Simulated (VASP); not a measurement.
# HPtBr3 (Pm-3m) in VASP: reference runs

Aim: a first look at HPtBr3 with PBE, on the cell as given.

All numbers are computed with VASP 6.6.1; they aren't measurements. Logs are shortened: lines on timing, memory, paths and dates and some standing lists are left out, and cuts for length are marked.

### 1 The structure

The structure is cubic, space group Pm-3m (No. 221). The conventional cell has a = 4.684 Å, b = 4.684 Å, c = 4.684 Å, α = 90.00°, β = 90.00°, γ = 90.00°. Around H (site symmetry m-3m) lie 6 Br at 2.34 Å. Pt (site symmetry m-3m) is surrounded by 12 Br at 3.31 Å. Br (site symmetry 4/mmm) is surrounded by 2 H at 2.34 Å.

The cell was built by a generator and needn't be a form met in nature.

### 2 Single point, PBE

Input file INCAR:

```
ALGO = Normal
EDIFF = 1E-7
ENCUT = 520
GGA = PE
ISIF = 2
ISMEAR = -1
LASPH = True
LCHARG = True
LELF = True
LREAL = False
LVHAR = True
LWAVE = False
NBANDS = 24
NELM = 80
PREC = Accurate
SIGMA = 0.05
```

Input file KPOINTS:

```
k-points
0
Gamma
  6 6 6
```

Input file POSCAR:

```
HPtBr3
1.0
    4.6842495200      0.0000000000      0.0000000000
    0.0000000000      4.6842495200      0.0000000000
    0.0000000000      0.0000000000      4.6842495200
H Pt Br
1 1 3
Direct
    0.5000000000      0.5000000000      0.5000000000
    0.0000000000      0.0000000000      0.0000000000
    0.5000000000      0.5000000000      0.0000000000
    0.0000000000      0.5000000000      0.5000000000
    0.5000000000      0.0000000000      0.5000000000
```

Potentials or basis: VASP PAW PBE potentials, release 64 (H, Pt, Br).

Launch:

```
> cat potpaw_PBE.64/H/POTCAR potpaw_PBE.64/Pt/POTCAR potpaw_PBE.64/Br/POTCAR > POTCAR
> mpirun -np 1 vasp_std > vasp.out
```

OUTCAR:

```text
EDIFF = 1E-7
   ENCUT = 520
   GGA = PE
   ISIF = 2
   ISMEAR = -1
   LASPH = True
   LREAL = False
   NELM = 80
   PREC = Accurate

 ion  position               nearest neighbor table
   1  0.500  0.500  0.500-
   2  0.000  0.000  0.000-
   3  0.500  0.500  0.000-
   4  0.000  0.500  0.500-
   5  0.500  0.000  0.500-

  LATTYP: Found a simple cubic cell.
 ALAT       =     4.6842495200

  Lattice vectors:

 A1 = (   4.6842495200,   0.0000000000,   0.0000000000)
 A2 = (   0.0000000000,   4.6842495200,   0.0000000000)
 A3 = (   0.0000000000,   0.0000000000,   4.6842495200)

Analysis of symmetry for initial positions (statically):
=====================================================================
 Subroutine PRICEL returns:
 Original cell was already a primitive cell.

 Routine SETGRP: Setting up the symmetry group for a
 simple cubic supercell.

 Subroutine GETGRP returns: Found 48 space group operations
 (whereof 48 operations were pure point group operations)
 out of a pool of 48 trial point group operations.

The static configuration has the point symmetry O_h .

Analysis of symmetry for dynamics (positions and initial velocities):
=====================================================================
 Subroutine PRICEL returns:
 Original cell was already a primitive cell.

 Routine SETGRP: Setting up the symmetry group for a
 simple cubic supercell.

 Subroutine GETGRP returns: Found 48 space group operations
 (whereof 48 operations were pure point group operations)
 out of a pool of 48 trial point group operations.

The dynamic configuration has the point symmetry O_h .

 Subroutine INISYM returns: Found 48 space group operations
 (whereof 48 operations are pure point group operations),
 and found     1 'primitive' translations

----------------------------------------------------------------------------------------

                                     Primitive cell

  volume of cell :     102.7827

  direct lattice vectors                    reciprocal lattice vectors
     4.684249520  0.000000000  0.000000000     0.213481369  0.000000000  0.000000000
     0.000000000  4.684249520  0.000000000     0.000000000  0.213481369  0.000000000
     0.000000000  0.000000000  4.684249520     0.000000000  0.000000000  0.213481369

  length of vectors
     4.684249520  4.684249520  4.684249520     0.213481369  0.213481369  0.213481369

  position of ions in fractional coordinates (direct lattice)
     0.500000000  0.500000000  0.500000000
     0.000000000  0.000000000  0.000000000
     0.500000000  0.500000000  0.000000000
     0.000000000  0.500000000  0.500000000
     0.500000000  0.000000000  0.500000000

  ion indices of the primitive-cell ions
   primitive index   ion index
                 1           1
                 2           2
                 3           3
                 4           4
                 5           5

----------------------------------------------------------------------------------------

 KPOINTS: k-points

Automatic generation of k-mesh.
 Grid dimensions read from file:
 generate k-points for:    6    6    6

 Generating k-lattice:

  Cartesian coordinates                     Fractional coordinates (reciprocal lattice)
     0.035580228  0.000000000  0.000000000     0.166666667  0.000000000  0.000000000
     0.000000000  0.035580228  0.000000000     0.000000000  0.166666667  0.000000000
     0.000000000  0.000000000  0.035580228     0.000000000  0.000000000  0.166666667

  Length of vectors
     0.035580228  0.035580228  0.035580228

  Shift w.r.t. Gamma in fractional coordinates (k-lattice)
     0.000000000  0.000000000  0.000000000

 Subroutine IBZKPT returns following result:
 ===========================================

 Found     20 irreducible k-points:

 Following reciprocal coordinates:
            Coordinates               Weight
  0.000000  0.000000  0.000000      1.000000
  0.166667  0.000000  0.000000      6.000000
  0.333333  0.000000  0.000000      6.000000
  0.500000  0.000000  0.000000      3.000000
  0.166667  0.166667  0.000000     12.000000
  0.333333  0.166667  0.000000     24.000000
[... 12 lines left out ...]
  0.500000  0.500000  0.333333      6.000000
  0.500000  0.500000  0.500000      1.000000
   k-points           NKPTS =     20   k-points in BZ     NKDIM =     20   number of bands    NBANDS=     24
   number of dos      NEDOS =    301   number of ions     NIONS =      5
   total plane-waves  NPLWV =  46656
   dimension x,y,z NGX =    36 NGY =   36 NGZ =   36
   dimension x,y,z NGXF=    72 NGYF=   72 NGZF=   72
   ions per type =               1   1   3
   NGX,Y,Z   is equivalent  to a cutoff of  12.78, 12.78, 12.78 a.u.
   NGXF,Y,Z  is equivalent  to a cutoff of  25.55, 25.55, 25.55 a.u.
 SYSTEM =  unknown system
   PREC   = accura    normal or accurate (medium, high low for compatibility)
   ISTART =      0    job   : 0-new  1-cont  2-samecut
   ICHARG =      2    charge: 1-file 2-atom 10-const
   ISPIN  =      1    spin polarized calculation?
   LNONCOLLINEAR =      F non collinear calculations
   LSORBIT =      F    spin-orbit coupling
   LASPH  =      T    aspherical Exc in radial PAW
   ENCUT  =  520.0 eV  38.22 Ry    6.18 a.u.   8.71  8.71  8.71*2*pi/ulx,y,z
   NELM   =     80;   NELMIN=  2; NELMDL= -5     # of ELM steps
   EDIFF  = 0.1E-06   stopping-criterion for ELM
   LREAL  =      F    real-space projection
   EDIFFG = 0.1E-05   stopping-criterion for IOM
   NSW    =      0    number of steps for IOM
   IBRION =     -1    ionic relax: 0-MD 1-quasi-New 2-CG
   NFREE  =      0    steps in history (QN), initial steepest desc. (CG)
   ISIF   =      2    stress and relaxation
   ISYM   =      2    0-nonsym 1-usesym 2-fastsym
   POTIM  = 0.5000    time-step for ionic-motion
   TEBEG  =    0.0;   TEEND  =   0.0 temperature during run
   PSTRESS=    0.0 pullay stress
   NELECT =      32.0000    total number of electrons
   NUPDOWN=      -1.0000    fix difference up-down
   EMIN   =  10.00;   EMAX   =-10.00  energy-range for DOS
   EFERMI =   0.00;   METHOD = LEGACY
   ISMEAR =    -1;   SIGMA  =   0.05  broadening in eV -4-tet -1-fermi 0-gaus
   EFERMI_NEDOS =   21; number of points for ismear=-14 and -15
   IALGO  =     38    algorithm
   IMIX   =      4    mixing-type and parameters
     AMIX     =   0.40;   BMIX     =  1.00
     AMIX_MAG =   1.60;   BMIX_MAG =  1.00
  volume/ion in A,a.u.               =      20.56       138.72
  Fermi-wavevector in a.u.,A,eV,Ry     =   1.109562  2.096768 16.750503  1.231127
  Thomas-Fermi vector in A             =   2.246103
   LORBIT       =      0    0 simple, 1 ext, 2 COOP (PROOUT), +10 PAW based schemes
   GGA     = PE    functional components
   LHFCALC =     F    Hartree Fock is set to
   AEXX    =    0.0000 exact exchange contribution
   IVDW    =     0    specifies the selected vdW correction
   LEPSILON=     F    determine dielectric tensor
   LRPA    =     F    only Hartree local field effects (RPA)
 non-spin polarized calculation
  energy-cutoff  :      520.00
  volume of cell :      102.78
 maximum number of plane-waves:      2800
 NGX is ok and might be reduce to    36
   NGX = 17   NGY = 17   NGZ = 17

 number of electron      32.0000005 magnetization

 Free energy of the ion-electron system (eV)
  ---------------------------------------------------
  ext. energy  EPLUGINS =         0.00000000
  ---------------------------------------------------
  free energy    TOTEN  =        -9.03587173 eV

  energy without entropy =       -8.95296810  energy(sigma->0) =       -8.99441991

 E-fermi :   2.8682     XC(G=0):  -9.8694

 val. band max:        2.8653450875   @ k =   0.5000   0.5000   0.0000
 cond. band min:       2.8899587846   @ k =   0.5000   0.3333   0.3333
 fundamental gap:      0.0246136971
 Fermi energy:         2.8681796964

 k-point     1 :       0.0000    0.0000    0.0000
  band No.  band energies     occupation
      1     -12.6418      2.00000
      2     -10.8715      2.00000
      3     -10.8715      2.00000
      4      -1.3107      2.00000
      5      -1.3107      2.00000
      6      -1.3107      2.00000
[... 16 lines left out ...]
     23      11.3329      0.00000
     24      11.3329      0.00000

 k-point     2 :       0.1667    0.0000    0.0000
  band No.  band energies     occupation
      1     -12.5509      2.00000
      2     -10.9893      2.00000
      3     -10.8634      2.00000
      4      -1.4510      2.00000
      5      -1.2325      2.00000
      6      -1.2325      2.00000
[... 16 lines left out ...]
     23      11.2928      0.00000
     24      11.3610      0.00000

 k-point     3 :       0.3333    0.0000    0.0000
  band No.  band energies     occupation
      1     -12.3103      2.00000
      2     -11.2845      2.00000
      3     -10.8472      2.00000
      4      -1.4622      2.00000
      5      -1.0516      2.00000
      6      -1.0516      2.00000
[... 16 lines left out ...]
     23      11.4243      0.00000
     24      12.4107      0.00000

 k-point     4 :       0.5000    0.0000    0.0000
  band No.  band energies     occupation
      1     -12.1119      2.00000
      2     -11.5105      2.00000
      3     -10.8391      2.00000
      4      -1.1700      2.00000
      5      -0.9436      2.00000
      6      -0.9436      2.00000
[... 16 lines left out ...]
     23      11.4604      0.00000
     24      13.4230      0.00000

 k-point     5 :       0.1667    0.1667    0.0000
  band No.  band energies     occupation
      1     -12.4625      2.00000
      2     -11.0291      2.00000
      3     -10.9235      2.00000
      4      -1.8485      2.00000
      5      -1.1459      2.00000
      6      -0.7629      2.00000
[... 343 lines left out ...]
 k-point    18 :       0.5000    0.3333    0.3333
  band No.  band energies     occupation
      1     -11.6093      2.00000
      2     -11.4302      2.00000
      3     -11.2804      2.00000
      4      -3.5895      2.00000
      5      -1.5227      2.00000
      6      -1.1692      2.00000
[... 16 lines left out ...]
     23      11.8728      0.00000
     24      12.2484      0.00000

 k-point    19 :       0.5000    0.5000    0.3333
  band No.  band energies     occupation
      1     -11.4425      2.00000
      2     -11.4195      2.00000
      3     -11.4195      2.00000
      4      -3.8338      2.00000
      5      -1.5716      2.00000
      6      -1.1720      2.00000
[... 16 lines left out ...]
     23      11.6529      0.00000
     24      11.6529      0.00000

 k-point    20 :       0.5000    0.5000    0.5000
  band No.  band energies     occupation
      1     -11.4107      2.00000
      2     -11.4107      2.00000
      3     -11.4107      2.00000
      4      -4.1018      2.00000
      5      -1.3655      2.00000
      6      -1.3655      2.00000
[... 16 lines left out ...]
     23      12.0312      0.00000
     24      12.0312      0.00000

------------------------ aborting loop because EDIFF is reached ----------------------------------------

  FORCE on cell =-STRESS in cart. coord.  units (eV):
  Direction    XX          YY          ZZ          XY          YZ          ZX
  --------------------------------------------------------------------------------------
  -------------------------------------------------------------------------------------
  Total       -1.4395721     -1.4395721     -1.4395721     -0.0000000      0.0000000     -0.0000000
  in kB      -22.4400565    -22.4400565    -22.4400565     -0.0000000      0.0000000     -0.0000000
  external PRESSURE =     -22.4400565 kB  Pullay stress =       0.0000000 kB

 VOLUME and BASIS-vectors are now :
 -----------------------------------------------------------------------------
  energy-cutoff  :      520.00
  volume of cell :      102.78
      direct lattice vectors                 reciprocal lattice vectors
     4.684249520  0.000000000  0.000000000     0.213481369  0.000000000  0.000000000
     0.000000000  4.684249520  0.000000000     0.000000000  0.213481369  0.000000000
     0.000000000  0.000000000  4.684249520     0.000000000  0.000000000  0.213481369

 POSITION                                       TOTAL-FORCE (eV/Angst)
 -----------------------------------------------------------------------------------
      2.34212      2.34212      2.34212         0.000000      0.000000      0.000000
      0.00000      0.00000      0.00000         0.000000      0.000000      0.000000
      2.34212      2.34212      0.00000         0.000000      0.000000      0.000000
      0.00000      2.34212      2.34212         0.000000      0.000000      0.000000
      2.34212      0.00000      2.34212         0.000000      0.000000      0.000000
 -----------------------------------------------------------------------------------
    total drift:                                0.000000      0.000000      0.000000

  FREE ENERGIE OF THE ION-ELECTRON SYSTEM (eV)
  ---------------------------------------------------
  free  energy   TOTEN  =        -9.0358717327 eV

  energy  without entropy=       -8.9529680951  energy(sigma->0) =       -8.99441991
```

Run time: 57 s. Hardware: 1 thread of Intel Xeon Platinum 8488C (Sapphire Rapids), shared host; peak memory 0.23 GiB.

What came out:

* Free energy: -9.0359 eV
* Pressure: -2.2 GPa
* Band gap on the k mesh: none (metal or under the smearing width)

Spin-orbit coupling is left out, which matters for the levels of Pt.
